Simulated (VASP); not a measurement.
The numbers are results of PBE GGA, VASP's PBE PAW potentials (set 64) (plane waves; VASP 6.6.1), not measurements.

VASP input:

**INCAR**
```
# general
SYSTEM  = Mo
PREC    = Accurate
ENCUT   = 400
LREAL   = .FALSE.
LASPH   = .TRUE.

# electronic loop
EDIFF   = 1E-6
NELM    = 100
ALGO    = All
LMAXMIX = 4

# smearing
ISMEAR  = 1
SIGMA   = 0.1

# functional
GGA     = PE

# ions
ISIF    = 2

# output
LWAVE   = .FALSE.
LCHARG  = .FALSE.
```

**KPOINTS**
```
kpoints
0
G
15 15 15
```

**POSCAR**
```
Mo
3.1791080
 -0.4886568811   0.5000000000   0.4816171706
  0.4886568811  -0.5000000000   0.4816171706
  0.4886568811   0.5000000000  -0.4816171706
Mo
1
Direct
  0.0000000000   0.0000000000   0.0000000000
```

POTCAR, in this order: Mo_sv (PBE.64 set). Program: vasp_std.

Output of the run:

OUTCAR:
```
 ion  position               nearest neighbor table
   1  0.000  0.000  0.000-
  LATTYP: Found a body centered orthorhombic cell.
 ALAT       =     3.0622260000
 B/A-ratio  =     1.0146168180
 C/A-ratio  =     1.0381689660
 Subroutine PRICEL returns:
 Original cell was already a primitive cell.
 Subroutine GETGRP returns: Found  8 space group operations
The static configuration has the point symmetry D_2h.
The dynamic configuration has the point symmetry D_2h.
 Subroutine INISYM returns: Found  8 space group operations
 Subroutine IBZKPT returns following result:
 Found    512 irreducible k-points:

 Following reciprocal coordinates:
            Coordinates               Weight
  0.000000  0.000000  0.000000      1.000000
  0.066667  0.000000 -0.000000      4.000000
  0.133333  0.000000  0.000000      4.000000
  0.200000  0.000000  0.000000      4.000000
  0.266667  0.000000  0.000000      4.000000
  0.333333  0.000000 -0.000000      4.000000
  0.400000  0.000000 -0.000000      4.000000
  0.466667  0.000000 -0.000000      4.000000
...
```

OSZICAR:
```
       N       E                     dE             d eps       ncg     rms           ort
DAV:   1     0.719978225361E+02    0.71998E+02   -0.77731E+03  5632   0.113E+03
DAV:   2    -0.104940323218E+02   -0.82492E+02   -0.79527E+02  5632   0.302E+02
DAV:   3    -0.115153646976E+02   -0.10213E+01   -0.10141E+01  5632   0.333E+01
DAV:   4    -0.115178316693E+02   -0.24670E-02   -0.24657E-02  5632   0.192E+00
DAV:   5    -0.115178430047E+02   -0.11335E-04   -0.11336E-04  5632   0.126E-01
SDA:   6    -0.103449274498E+02    0.11729E+01   -0.11336E-04  5632   0.245E+01   0.000E+00
CGA:   7    -0.107903941031E+02   -0.44547E+00   -0.44550E+00  5632   0.284E+00  -0.180E-02
CGA:   8    -0.108687154558E+02   -0.78321E-01   -0.78001E-01  5632   0.642E-01   0.282E-02
CGA:   9    -0.108841503493E+02   -0.15435E-01   -0.15450E-01  5632   0.150E-01  -0.263E-03
CGA:  10    -0.108902168357E+02   -0.60665E-02   -0.60774E-02  5632   0.477E-02  -0.273E-04
CGA:  11    -0.108914989344E+02   -0.12821E-02   -0.12830E-02  5632   0.841E-03  -0.227E-04
CGA:  12    -0.108917267407E+02   -0.22781E-03   -0.22823E-03  5632   0.101E-03  -0.106E-04
CGA:  13    -0.108917542226E+02   -0.27482E-04   -0.27486E-04  5632   0.159E-04  -0.112E-06
CGA:  14    -0.108917594767E+02   -0.52541E-05   -0.52527E-05  5632   0.256E-05   0.924E-08
CGA:  15    -0.108917603829E+02   -0.90617E-06   -0.89196E-06  5632   0.486E-06   0.113E-06
   1 F= -.10891760E+02 E0= -.10891776E+02  d E =0.475607E-04
```

**OUTCAR**
```
------------------------ aborting loop because EDIFF is reached ----------------------------------------
  FORCE on cell =-STRESS in cart. coord.  units (eV):
  Direction    XX          YY          ZZ          XY          YZ          ZX
  --------------------------------------------------------------------------------------
  Total        1.2104503      0.5771807      1.6904968      0.0000000      0.0000000      0.0000000
  in kB      128.2347431     61.1463553    179.0907374      0.0000000      0.0000000      0.0000000
  external PRESSURE =     122.8239453 kB  Pullay stress =       0.0000000 kB
  volume of cell :       15.12
      direct lattice vectors                 reciprocal lattice vectors
    -1.553493000  1.589554000  1.531113000     0.000000000  0.314553642  0.326559829
     1.553493000 -1.589554000  1.531113000     0.321855329  0.000000000  0.326559829
     1.553493000  1.589554000 -1.531113000     0.321855329  0.314553642  0.000000000
 POSITION                                       TOTAL-FORCE (eV/Angst)
 -----------------------------------------------------------------------------------
      0.00000      0.00000      0.00000        -0.000000      0.000000     -0.000000
 -----------------------------------------------------------------------------------
    total drift:                                0.000000     -0.000000      0.000000
  FREE ENERGIE OF THE ION-ELECTRON SYSTEM (eV)
  ---------------------------------------------------
  free  energy   TOTEN  =       -10.8917603829 eV

  energy  without entropy=      -10.8918079436  energy(sigma->0) =      -10.89177624
```
(Selected blocks of OUTCAR.)

### OUTCAR
```
 val. band max:       13.0954432060   @ k =   0.2667  -0.1333   0.1333

 cond. band min:      13.1014975532   @ k =   0.0667   0.0667   0.0667


 Fermi energy:        13.0988407507

 k-point     1 :       0.0000    0.0000    0.0000
  band No.  band energies     occupation
      1     -48.1521      2.00000
      2     -21.3432      2.00000
      3     -21.3421      2.00000
      4     -21.3355      2.00000
      5       5.7925      2.00000
      6      11.5059      2.00000
      7      11.6867      2.00000
      8      11.9489      2.00000
      9      14.5866     -0.00000
     10      15.0956     -0.00000
     11      27.6391      0.00000

 k-point     2 :       0.0667    0.0000   -0.0000
  band No.  band energies     occupation
      1     -48.1393      2.00000
      2     -21.4114      2.00000
      3     -21.3634      2.00000
      4     -21.3396      2.00000
      5       5.9962      2.00000
      6      11.5061      2.00000
      7      11.6669      2.00000
      8      12.0248      2.00000
      9      14.4932     -0.00000
     10      15.0190     -0.00000
     11      27.9307      0.00000

 k-point     3 :       0.1333    0.0000    0.0000
  band No.  band energies     occupation
      1     -48.1032      2.00000
      2     -21.6132      2.00000
      3     -21.4251      2.00000
      4     -21.3416      2.00000
      5       6.5602      2.00000
      6      11.2749      2.00000
      7      11.5753      2.00000
      8      12.5072      2.00000
      9      14.2647     -0.00000
     10      14.9411     -0.00000
     11      28.4297      0.00000

 k-point     4 :       0.2000    0.0000    0.0000
  band No.  band energies     occupation
      1     -48.0494      2.00000
      2     -21.9030      2.00000
      3     -21.5149      2.00000
      4     -21.3447      2.00000
      5       7.3120      2.00000
      6      10.8725      2.00000
      7      11.4399      2.00000
      8      13.3875     -0.00035
      9      14.1667     -0.00000
...
```

The all-band solver leaves the empty bands unoptimised.

The crystal is bcc Mo with its cell strained to body-centred orthorhombic (Immm). The cell was not relaxed, so stress remains; the single atom feels no force by symmetry. The run is one of a series of settings (ALGO = All against the base run), some of them coarse on purpose.
